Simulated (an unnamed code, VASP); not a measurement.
# Cross-check of AlN between VASP and the unnamed code, part 2 of 2

One calculation is typed for both programs; each brings its own data sets. How far apart do they land? The cell is taken from a series of runs on this material, whose earlier steps may have relaxed, scaled, displaced or heated it; both programs get it as it stands.

VASP 6.6.1 and the unnamed code.

So far: The structure; the unnamed code: relaxation of cell and atoms, r2SCAN.

### 3. VASP: relaxation of cell and atoms, r2SCAN

Level of this step: r2SCAN; plane waves and PAW (Al, N) (VASP).

The same cell, functional, mesh and smearing now go to VASP, with its own data sets.

Lines of VASP's logs that name or quote its potential files are left out.

INCAR reads:

```
SYSTEM = AlN
PREC = Accurate
ENCUT = 660
EDIFF = 1E-07
NELM = 120
ISMEAR = -1
SIGMA = 0.02
LREAL = .FALSE.
ALGO = Normal
METAGGA = R2SCAN
LASPH = .TRUE.
NBANDS = 48
LORBIT = 11
LWAVE = .FALSE.
LCHARG = .FALSE.
ISIF = 3
IBRION = 2
NSW = 80
EDIFFG = -0.005
GGA_COMPAT = .FALSE.
NELMIN = 4
EFERMI = MIDGAP
LMIXTAU = .TRUE.
KPAR = 4
```

POSCAR reads:

```
AlN
1.0
    6.2240000000      0.0000000000      0.0000000000
   -3.1120000000      5.3901421100      0.0000000000
    0.0000000000      0.0000000000      4.9820000000
Al N
8 8
Direct
    0.1666666767      0.3333333433      0.0000000000
    0.3333333433      0.1666666767      0.5000000000
    0.1666666767      0.8333333433      0.0000000000
    0.3333333433      0.6666666767      0.5000000000
    0.6666666767      0.3333333433      0.0000000000
    0.8333333433      0.1666666767      0.5000000000
    0.6666666767      0.8333333433      0.0000000000
    0.8333333433      0.6666666767      0.5000000000
    0.3333333433      0.1666666767      0.1199379900
    0.1666666767      0.3333333433      0.6199379900
    0.3333333433      0.6666666767      0.1199379900
    0.1666666767      0.8333333433      0.6199379900
    0.8333333433      0.1666666767      0.1199379900
    0.6666666767      0.3333333433      0.6199379900
    0.8333333433      0.6666666767      0.1199379900
    0.6666666767      0.8333333433      0.6199379900
```

KPOINTS reads:

```
Automatic mesh
0
Gamma
5 5 5
0 0 0
```

The projector-augmented-wave data sets are Al and N (PBE family, release 64).

The run is started by

```sh
$ mpirun -np 4 vasp_std
```

Numbers of over 12 decimals in the logs are rounded to 6 here.

Log:

```text
[banner, memory and clock lines left out]
running    4 mpi-ranks, on    1 nodes
 distrk:  each k-point on    1 cores,    4 groups
 distr:  one band on    1 cores,    1 groups

 POSCAR found type information on POSCAR AlN
 POSCAR found :  2 types and      16 ions
|                                                                             |
|               ----> ADVICE to this user running VASP <----                  |
|                                                                             |
|     You enforced a specific xc type in the INCAR file but a different       |
|     [... a line on the potential file left out ...]
|     I HOPE YOU KNOW WHAT YOU ARE DOING!                                     |
|                                                                             |

 LDA part: xc-table for (None), standard interpolation
 POSCAR, INCAR and KPOINTS ok, starting setup
 FFT: planning ... GRIDC
 FFT: planning ... GRID_SOFT
 FFT: planning ... GRID
 WAVECAR not read
 entering main loop
       N       E                     dE             d eps       ncg     rms          rms(c)
DAV:   1     0.256007879206E+03    0.25601E+03   -0.35312E+04  1440   0.151E+03
DAV:   2    -0.158619196287E+03   -0.41463E+03   -0.39211E+03  1824   0.302E+02
DAV:   3    -0.188030937386E+03   -0.29412E+02   -0.29196E+02  1864   0.900E+01
DAV:   4    -0.188424464904E+03   -0.39353E+00   -0.39261E+00  1760   0.115E+01
DAV:   5    -0.188430560637E+03   -0.60957E-02   -0.60937E-02  1736   0.141E+00    0.251E+01
DAV:   6    -0.156645356478E+03    0.31785E+02   -0.57861E+01  1720   0.312E+01    0.111E+01
DAV:   7    -0.151605046871E+03    0.50403E+01   -0.31167E+00  1616   0.938E+00    0.626E+00
DAV:   8    -0.160515189070E+03   -0.89101E+01   -0.66780E+00  1728   0.131E+01    0.464E+00
DAV:   9    -0.153213349420E+03    0.73018E+01   -0.40009E+00  1456   0.114E+01    0.748E-01
DAV:  10    -0.152597917374E+03    0.61543E+00   -0.34308E-01  1520   0.368E+00    0.899E-01
DAV:  11    -0.152853584245E+03   -0.25567E+00   -0.23007E-02  1608   0.101E+00    0.711E-01
DAV:  12    -0.153241981217E+03   -0.38840E+00   -0.13956E-01  1464   0.258E+00    0.421E-01
DAV:  13    -0.153795194551E+03   -0.55321E+00   -0.16408E-01  1472   0.226E+00    0.474E-01
DAV:  14    -0.153797579655E+03   -0.23851E-02   -0.56787E-03  1696   0.533E-01    0.379E-01
[...]
DAV:  19    -0.153810859978E+03   -0.84841E-04   -0.32383E-05  1568   0.421E-02    0.317E-02
DAV:  20    -0.153810865633E+03   -0.56557E-05   -0.22507E-05  1640   0.333E-02    0.116E-02
DAV:  21    -0.153810870489E+03   -0.48558E-05   -0.15632E-06  1656   0.829E-03    0.357E-03
DAV:  22    -0.153810873074E+03   -0.25845E-05   -0.13451E-06  1592   0.709E-03    0.385E-03
DAV:  23    -0.153810873442E+03   -0.36878E-06   -0.16141E-07  1128   0.317E-03    0.323E-03
DAV:  24    -0.153810873612E+03   -0.16984E-06   -0.16472E-07  1064   0.268E-03    0.115E-03
DAV:  25    -0.153810873435E+03    0.17714E-06   -0.39379E-08   840   0.108E-03    0.360E-04
DAV:  26    -0.153810873499E+03   -0.64407E-07   -0.92064E-09   816   0.509E-04
   1 F= -.15381087E+03 E0= -.15381087E+03  d E =-.153811E+03
[...]
2 F= -.15381052E+03 E0= -.15381052E+03  d E =0.352264E-03
[...]
3 F= -.15381789E+03 E0= -.15381789E+03  d E =-.701921E-02
[...]
4 F= -.15381789E+03 E0= -.15381789E+03  d E =-.701800E-02
[...]
5 F= -.15381811E+03 E0= -.15381811E+03  d E =-.213511E-03
 trial-energy change:   -0.000214  1 .order   -0.000216   -0.000301   -0.000132
 step:   1.7737(harm=  1.6057)  dis= 0.00116  next Energy=  -153.818166 (dE=-0.275E-03)
 bond charge predicted
       N       E                     dE             d eps       ncg     rms          rms(c)
DAV:   1    -0.153818217822E+03   -0.11277E-03   -0.15038E-02  1440   0.597E-01    0.491E-02
DAV:   2    -0.153818172997E+03    0.44825E-04   -0.14527E-04  1744   0.607E-02    0.293E-02
DAV:   3    -0.153818159539E+03    0.13458E-04   -0.48316E-05  1664   0.380E-02    0.398E-03
DAV:   4    -0.153818148047E+03    0.11492E-04   -0.12948E-05  1560   0.268E-02    0.208E-03
DAV:   5    -0.153818152471E+03   -0.44236E-05   -0.49203E-06  1464   0.154E-02    0.163E-03
DAV:   6    -0.153818151403E+03    0.10677E-05   -0.12324E-06  1456   0.697E-03    0.755E-04
DAV:   7    -0.153818152017E+03   -0.61370E-06   -0.14060E-07  1144   0.272E-03    0.163E-04
DAV:   8    -0.153818151413E+03    0.60411E-06   -0.89009E-08   976   0.197E-03    0.941E-05
DAV:   9    -0.153818151765E+03   -0.35276E-06   -0.55574E-09   720   0.483E-04    0.677E-05
DAV:  10    -0.153818151719E+03    0.46230E-07   -0.39754E-10   720   0.128E-04
   6 F= -.15381815E+03 E0= -.15381815E+03  d E =-.260223E-03
 curvature:  -0.77 expect dE=-0.124E-04 dE for cont linesearch -0.254E-05
 trial: gam= 0.00000 g(F)=  0.101E-05 g(S)=  0.152E-04 ort =-0.335E-04 (trialstep = 0.108E+01)
 search vector abs. value=  0.163E-04
 reached required accuracy - stopping structural energy minimisation
```

OUTCAR, selected parts (step 3):

```text
ion  position               nearest neighbor table
   1  0.167  0.333  0.000-  10 1.89   9 1.89  11 1.89  13 1.89   2 3.07   2 3.07   4 3.07   4 3.07
                             6 3.07   6 3.07   7 3.11   3 3.11   3 3.11   7 3.11   5 3.11   5 3.11
   2  0.333  0.167  0.500-   9 1.89  10 1.89  12 1.89  14 1.89   1 3.07   1 3.07   3 3.07   3 3.07
                             5 3.07   5 3.07   8 3.11   4 3.11   4 3.11   8 3.11   6 3.11   6 3.11
   3  0.167  0.833  0.000-  12 1.89  11 1.89   9 1.89  15 1.89   4 3.07   4 3.07   2 3.07   2 3.07
                             8 3.07   8 3.07   1 3.11   5 3.11   1 3.11   5 3.11   7 3.11   7 3.11
   4  0.333  0.667  0.500-  11 1.89  12 1.89  10 1.89  16 1.89   3 3.07   3 3.07   1 3.07   1 3.07
                             7 3.07   7 3.07   2 3.11   6 3.11   2 3.11   6 3.11   8 3.11   8 3.11
   5  0.667  0.333  0.000-  14 1.89  13 1.89  15 1.89   9 1.89   6 3.07   6 3.07   8 3.07   8 3.07
                             2 3.07   2 3.07   3 3.11   7 3.11   7 3.11   3 3.11   1 3.11   1 3.11
   6  0.833  0.167  0.500-  13 1.89  14 1.89  16 1.89  10 1.89   5 3.07   5 3.07   7 3.07   7 3.07
                             1 3.07   1 3.07   8 3.11   4 3.11   8 3.11   4 3.11   2 3.11   2 3.11
   7  0.667  0.833  0.000-  16 1.89  15 1.89  13 1.89  11 1.89   8 3.07   8 3.07   6 3.07   6 3.07
                             4 3.07   4 3.07   5 3.11   1 3.11   5 3.11   1 3.11   3 3.11   3 3.11
   8  0.833  0.667  0.500-  15 1.89  16 1.89  14 1.89  12 1.89   7 3.07   7 3.07   5 3.07   5 3.07
                             3 3.07   3 3.07   2 3.11   6 3.11   6 3.11   2 3.11   4 3.11   4 3.11
   9  0.333  0.167  0.120-   2 1.89   1 1.89   3 1.89   5 1.89
  10  0.167  0.333  0.620-   1 1.89   2 1.89   4 1.89   6 1.89
  11  0.333  0.667  0.120-   4 1.89   3 1.89   1 1.89   7 1.89
  12  0.167  0.833  0.620-   3 1.89   4 1.89   2 1.89   8 1.89
  13  0.833  0.167  0.120-   6 1.89   5 1.89   7 1.89   1 1.89
  14  0.667  0.333  0.620-   5 1.89   6 1.89   8 1.89   2 1.89
  15  0.833  0.667  0.120-   8 1.89   7 1.89   5 1.89   3 1.89
  16  0.667  0.833  0.620-   7 1.89   8 1.89   6 1.89   4 1.89

  LATTYP: Found a hexagonal cell.
 ALAT       =     6.2240000000
 C/A-ratio  =     0.8004498715

 Subroutine GETGRP returns: Found 12 space group operations
 (whereof  6 operations were pure point group operations)

The static configuration has the point symmetry C_3v.
 The point group associated with its full space group is C_6v.

 Found     15 irreducible k-points:

   k-points           NKPTS =     15   k-points in BZ     NKDIM =     15   number of bands    NBANDS=     48

   dimension x,y,z NGX =    54 NGY =   54 NGZ =   42
   dimension x,y,z NGXF=   108 NGYF=  108 NGZF=   84

   ENCUT  =  660.0 eV  48.51 Ry    6.96 a.u.  13.04 13.04 10.44*2*pi/ulx,y,z

   NELECT =      64.0000    total number of electrons

 k-points in reciprocal lattice and weights: Automatic mesh
   0.00000000  0.00000000  0.00000000       0.008
   0.20000000  0.00000000  0.00000000       0.048
   0.40000000  0.00000000  0.00000000       0.048
   0.20000000  0.20000000  0.00000000       0.048
   0.40000000  0.20000000  0.00000000       0.048
   0.00000000  0.00000000  0.20000000       0.016
   0.20000000  0.00000000  0.20000000       0.096
   0.40000000  0.00000000  0.20000000       0.096
   0.20000000  0.20000000  0.20000000       0.096
[...]
0.20000000  0.20000000  0.40000000       0.096
   0.40000000  0.20000000  0.40000000       0.096

 average (electrostatic) potential at core
       1 -74.4958       2 -74.4958       3 -74.4958       4 -74.4958       5 -74.4958
       6 -74.4958       7 -74.4958       8 -74.4958       9 -62.7093      10 -62.7093
      11 -62.7093      12 -62.7093      13 -62.7093      14 -62.7093      15 -62.7093
      16 -62.7093

 E-fermi :   8.4042

 k-point     1 :       0.0000    0.0000    0.0000
  band No.  band energies     occupation
    ...
     28       5.2268      2.00000
     29       5.2268      2.00000
     30       5.7104      2.00000
     31       5.7104      2.00000
     32       5.9364      2.00000
     33      10.8719      0.00000
     34      12.3908      0.00000
     35      12.3908      0.00000
     36      12.3908      0.00000
     37      12.5035      0.00000
    ...

 k-point     2 :       0.2000    0.0000    0.0000
  band No.  band energies     occupation
    ...
     28       4.8937      2.00000
     29       5.1535      2.00000
     30       5.2814      2.00000
     31       5.6901      2.00000
     32       5.8792      2.00000
     33      11.4440      0.00000
     34      12.3936      0.00000
     35      12.3936      0.00000
     36      12.6836      0.00000
     37      12.7464      0.00000
    ...

 k-point     3 :       0.4000    0.0000    0.0000
  band No.  band energies     occupation
    ...
     28       4.5196      2.00000
     29       5.2544      2.00000
     30       5.4229      2.00000
     31       5.5869      2.00000
     32       5.6727      2.00000
     33      12.3350      0.00000
     34      12.3350      0.00000
     35      12.5025      0.00000
     36      13.0038      0.00000
     37      13.7327      0.00000
    ...

  Total        0.0030891      0.0030891      0.0709548      0.0000000     -0.0000000      0.0000000
  in kB        0.0297874      0.0297874      0.6841936      0.0000000     -0.0000000      0.0000000
  external PRESSURE =       0.2479228 kB  Pullay stress =       0.0000000 kB

  energy-cutoff  :      660.00
  volume of cell :      166.15
      direct lattice vectors                 reciprocal lattice vectors
     6.210185726  0.000000000  0.000000000     0.161025780  0.092968277  0.000000000
    -3.105092863  5.378178598  0.000000000     0.000000000  0.185936555 -0.000000000
    -0.000000000  0.000000000  4.974776765     0.000000000 -0.000000000  0.201014045

 POSITION                                       TOTAL-FORCE (eV/Angst)
 -----------------------------------------------------------------------------------
      0.00000      1.79273      0.00386        -0.000000     -0.000000      0.001147
      1.55255      0.89636      2.49125        -0.000000     -0.000000      0.001147
     -1.55255      4.48182      0.00386        -0.000000     -0.000000      0.001147
      0.00000      3.58545      2.49125         0.000000     -0.000000      0.001147
      3.10509      1.79273      0.00386         0.000000     -0.000000      0.001147
      4.65764      0.89636      2.49125        -0.000000     -0.000000      0.001147
      1.55255      4.48182      0.00386        -0.000000     -0.000000      0.001147
      3.10509      3.58545      2.49125         0.000000     -0.000000      0.001147
      1.55255      0.89636      0.59280         0.000000      0.000000     -0.001147
      0.00000      1.79273      3.08019        -0.000000     -0.000000     -0.001147
      0.00000      3.58545      0.59280         0.000000      0.000000     -0.001147
     -1.55255      4.48182      3.08019        -0.000000     -0.000000     -0.001147
      4.65764      0.89636      0.59280         0.000000      0.000000     -0.001147
      3.10509      1.79273      3.08019         0.000000     -0.000000     -0.001147
      3.10509      3.58545      0.59280         0.000000      0.000000     -0.001147
      1.55255      4.48182      3.08019        -0.000000     -0.000000     -0.001147
 -----------------------------------------------------------------------------------
    total drift:                               -0.000081     -0.000142     -0.053678

  FREE ENERGIE OF THE ION-ELECTRON SYSTEM (eV)
  ---------------------------------------------------
  free  energy   TOTEN  =      -153.8181517191 eV

  energy  without entropy=     -153.8181517191  energy(sigma->0) =     -153.81815172

 reached required accuracy - stopping structural energy minimisation

 total charge
# of ion       s       p       d       tot
------------------------------------------
    1        0.368   0.451   0.000   0.818
    2        0.368   0.451   0.000   0.818
    3        0.368   0.451   0.000   0.818
    4        0.368   0.451   0.000   0.818
    5        0.368   0.451   0.000   0.818
    6        0.368   0.451   0.000   0.818
    7        0.368   0.451   0.000   0.818
    8        0.368   0.451   0.000   0.818
    9        1.227   2.669   0.000   3.896
   10        1.227   2.669   0.000   3.896
   11        1.227   2.669   0.000   3.896
   12        1.227   2.669   0.000   3.896
   13        1.227   2.669   0.000   3.896
   14        1.227   2.669   0.000   3.896
   15        1.227   2.669   0.000   3.896
   16        1.227   2.669   0.000   3.896
--------------------------------------------------
tot         12.760  24.957   0.000  37.717

[... 3 further parts left out ...]
```

CONTCAR:

```
AlN
   1.00000000000000
     6.2101857260779711    0.0000000000000000    0.0000000000000000
    -3.1050928630389856    5.3781785978697174    0.0000000000000000
    -0.0000000000000000    0.0000000000000000    4.9747767651306951
  Al              N
     8     8
Direct
     0.1666666766999967    0.3333333432999979    0.0007761232630418
     0.3333333432999979    0.1666666766999967    0.5007761232630417
     0.1666666766999967    0.8333333432999979    0.0007761232630418
     0.3333333432999979    0.6666666766999967    0.5007761232630417
     0.6666666766999967    0.3333333432999979    0.0007761232630418
     0.8333333432999979    0.1666666766999967    0.5007761232630417
     0.6666666766999967    0.8333333432999979    0.0007761232630418
     0.8333333432999979    0.6666666766999967    0.5007761232630417
     0.3333333432999979    0.1666666766999967    0.1191618667369550
     0.1666666766999967    0.3333333432999979    0.6191618667369552
     0.3333333432999979    0.6666666766999967    0.1191618667369550
     0.1666666766999967    0.8333333432999979    0.6191618667369552
     0.8333333432999979    0.1666666766999967    0.1191618667369550
     0.6666666766999967    0.3333333432999979    0.6191618667369552
     0.8333333432999979    0.6666666766999967    0.1191618667369550
     0.6666666766999967    0.8333333432999979    0.6191618667369552
```

### 4. Comparison

Known differences besides the potentials themselves: VASP keeps PBE cores, the unnamed code makes them for the functional; the cutoff is 600 eV in the unnamed code and 660 eV in VASP; the unnamed code adds a Pulay correction to the stress that steers its cell, VASP none. Total energies have different zeros and are not compared.

The two programs side by side:

```
                                         quantity  unnamed   VASP  difference
                                      volume (Å³)  166.42  166.16     +0.16 %
edge a after relaxation, in the typed setting (Å)   6.213   6.210     +0.05 %
edge c after relaxation, in the typed setting (Å)   4.978   4.975     +0.07 %
```

### 5. What came out

* difference in volume (relaxation of cell and atoms, r2SCAN): 0.16 %

What this shows: The difference in volume is 0.16 % (relaxation of cell and atoms, r2SCAN), within the 1.2 % picked in this series as the mark of a large difference, as far as the stopping tolerances let one tell. Such differences can come from data sets, numerical settings and the points named under the comparisons, not from the functional's error against experiment.

[Lines on the potential files, build, host, timing and source positions are cut from VASP's logs without a mark.]

[Logs are printed without paths, hosts, clocks, repeated set-up lines and the standing remarks that a program may print on its own settings, such as how far it seeks lower states.]

[Hosts, paths, dates, database ids (printed as entryN), source tags and the programs' standing remarks are cut or masked in the printed files.]

[VASP runs that did not converge can be left out without a line of their own.]
